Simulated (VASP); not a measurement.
Method: PBEsol GGA, VASP's PBE PAW potentials (set 64) (plane waves; VASP).

A VASP calculation is set up with these files.

INCAR:
```
SYSTEM = NbC
PREC = Accurate
ENCUT = 600
EDIFF = 1E-7
NELM = 100
ALGO = Normal
LREAL = .FALSE.
LASPH = .TRUE.
ISMEAR = 1
SIGMA = 0.1
GGA = PS
LMAXMIX = 4
LWAVE = .FALSE.
LCHARG = .FALSE.
ISIF = 2
```

KPOINTS:
```
Regular mesh
0
G
  14 14 14
```

### POSCAR
```
NbC
1
    0.0000000000     2.2240795032     2.2240795032
    2.2240795032     0.0000000000     2.2240795032
    2.2240795032     2.2240795032    -0.0000000000
Nb C
1 1
Direct
  0.0000000000   0.0000000000   0.0000000000
  0.5000000000   0.5000000000   0.5000000000
```

POTCAR, in this order: Nb_sv C (PBE.64 set). Program: vasp_std.

Question: What does the run give for the energy per atom (σ→0), band gap (on the k-mesh)?

Answer: 
```json
{
 "energy per atom (σ→0)": "-10.930 eV/atom",
 "band gap (on the k-mesh)": "none (metal, semimetal or under 0.01 eV)"
}
```

File OSZICAR:
```
...
DAV:   9    -0.218593985895E+02    0.20992E-02   -0.27251E-02  3712   0.117E+00    0.310E-01
DAV:  10    -0.218594141825E+02   -0.15593E-04   -0.14027E-03  3320   0.480E-01    0.952E-02
DAV:  11    -0.218593309808E+02    0.83202E-04   -0.63112E-04  3656   0.195E-01    0.275E-02
DAV:  12    -0.218593304043E+02    0.57648E-06   -0.34871E-05  3944   0.858E-02    0.731E-03
DAV:  13    -0.218593294861E+02    0.91824E-06   -0.41408E-06  3980   0.202E-02    0.244E-03
DAV:  14    -0.218593296227E+02   -0.13661E-06   -0.40826E-07  3052   0.118E-02    0.138E-03
DAV:  15    -0.218593295824E+02    0.40251E-07   -0.41322E-08  1684   0.340E-03
   1 F= -.21859330E+02 E0= -.21859033E+02  d E =-.889447E-03
```

The compound is NbC in the rock salt structure. It was relaxed first. The electron count is odd and the run is not spin-polarised, which forces a metal.
